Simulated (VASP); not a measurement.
Calculation: optB88-vdW, VASP's PBE PAW potentials (set 64) (plane waves; VASP).

Input for VASP

**INCAR**
```
SYSTEM = MoSe2
PREC = Accurate
ENCUT = 520
EDIFF = 1E-7
NELM = 100
ALGO = Normal
LREAL = .FALSE.
LASPH = .TRUE.
ISMEAR = 0
SIGMA = 0.05
GGA = BO
PARAM1 = 0.1833333333
PARAM2 = 0.22
LUSE_VDW = .TRUE.
AGGAC = 0.0
LMAXMIX = 4
LWAVE = .FALSE.
LCHARG = .FALSE.
ISIF = 4
IBRION = 2
NSW = 30
EDIFFG = -0.01
```

### POSCAR
```
MoSe2
1.0
  1.6667491897  -2.8868947181   0.0000000000
  1.6667491897   2.8868947181   0.0000000000
  0.0000000000   0.0000000000  13.1773508993
Mo Se
2 4
Cart
  1.6667491897   0.9623001640   3.2943377248
  1.6667491897  -0.9623001640   9.8830131745
  1.6667491897   0.9623001640  11.5606515470
  1.6667491897  -0.9623001640   4.9719760974
  1.6667491897  -0.9623001640   1.6166993523
  1.6667491897   0.9623001640   8.2053748019
```

### KPOINTS
```
Automatic mesh
0
Gamma
8 8 2
0 0 0
```

POTCAR, in this order: Mo_sv Se (PBE.64 set). Program: vasp_std.

What VASP printed:

File OSZICAR:
```
       N       E                     dE             d eps       ncg     rms          rms(c)
DAV:   1     0.452343494852E+03    0.45234E+03   -0.28769E+04  1400   0.155E+03
DAV:   2    -0.280604383888E+01   -0.45515E+03   -0.44632E+03  1552   0.376E+02
DAV:   3    -0.284660441138E+02   -0.25660E+02   -0.25491E+02  1583   0.756E+01
DAV:   4    -0.290801431508E+02   -0.61410E+00   -0.61160E+00  1546   0.110E+01
DAV:   5    -0.290955954984E+02   -0.15452E-01   -0.15447E-01  1670   0.159E+00    0.226E+01
DAV:   6    -0.279546114475E+02    0.11410E+01   -0.20512E+01  1365   0.218E+01    0.755E+00
DAV:   7    -0.273825506653E+02    0.57206E+00   -0.12958E+01  1446   0.160E+01    0.643E+00
DAV:   8    -0.270195608168E+02    0.36299E+00   -0.15441E+00  1621   0.619E+00    0.168E+00
DAV:   9    -0.270229026474E+02   -0.33418E-02   -0.18226E-01  1643   0.198E+00    0.866E-01
DAV:  10    -0.270179234069E+02    0.49792E-02   -0.33237E-02  1615   0.966E-01    0.135E-01
DAV:  11    -0.270181802360E+02   -0.25683E-03   -0.11624E-03  1467   0.186E-01    0.493E-02
DAV:  12    -0.270181648294E+02    0.15407E-04   -0.17713E-04  1649   0.782E-02    0.128E-02
DAV:  13    -0.270181680668E+02   -0.32374E-05   -0.34342E-05  1539   0.331E-02    0.884E-03
DAV:  14    -0.270181676888E+02    0.37798E-06   -0.42572E-06  1629   0.115E-02    0.122E-03
DAV:  15    -0.270181676967E+02   -0.78871E-08   -0.21931E-07  1163   0.238E-03
   1 F= -.27018168E+02 E0= -.27018168E+02  d E =-.270182E+02
```

### OUTCAR
```
------------------------ aborting loop because EDIFF is reached ----------------------------------------
  FORCE on cell =-STRESS in cart. coord.  units (eV):
  Direction    XX          YY          ZZ          XY          YZ          ZX
  --------------------------------------------------------------------------------------
  Total       -0.0380619     -0.0380619     -0.0123322      0.0000000     -0.0000000      0.0000000
  in kB       -0.4808853     -0.4808855     -0.1558085      0.0000000     -0.0000000      0.0000000
  external PRESSURE =      -0.3725264 kB  Pullay stress =       0.0000000 kB
  volume of cell :      126.81
      direct lattice vectors                 reciprocal lattice vectors
     1.666749190 -2.886894718  0.000000000     0.299985147 -0.173196479  0.000000000
     1.666749190  2.886894718  0.000000000     0.299985147  0.173196479  0.000000000
     0.000000000  0.000000000 13.177350899     0.000000000  0.000000000  0.075887787
  FREE ENERGIE OF THE ION-ELECTRON SYSTEM (eV)
  ---------------------------------------------------
  free  energy   TOTEN  =       -27.0181676967 eV

  energy  without entropy=      -27.0181676967  energy(sigma->0) =      -27.01816770

 reached required accuracy - stopping structural energy minimisation
```
(Selected blocks of OUTCAR.)

The compound is MoSe2 in the 2H layered structure. It was relaxed first.
